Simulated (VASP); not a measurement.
Data:

```xyz
3
Lattice="0.0000 3.0538 3.0538 3.0538 0.0000 3.0538 3.0538 3.0538 0.0000" Properties=species:S:1:pos:R:3 pbc="T T T"
Pb     0.0000     0.0000     0.0000
F      1.5269     1.5269     1.5269
F      4.5807     4.5807     4.5807
```

These are PBE GGA with D4 dispersion, VASP's PBE PAW potentials (set 64) (plane waves; VASP) values and carry that method's errors. Run with 520 eV cut-off, 7×7×7 Γ-centred mesh, Gaussian smearing of 0.050 eV, potentials Pb_d F.

**Question.** The job: PbF2 (fluorite), 3 atoms, PBE-D4, static run, 520 eV, 7×7×7 Γ-centred mesh. Roughly how much core time does it take on a busy server core?

**Answer.** About 9 core-seconds (one run on a shared machine, a rough figure). It had 20 irreducible k-points, 18 bands, up to 1548 plane waves and 15 electronic steps.

The compound is PbF2 in the fluorite structure, the β form. This cell is one point of a volume scan, at 1.06 of the reference volume.
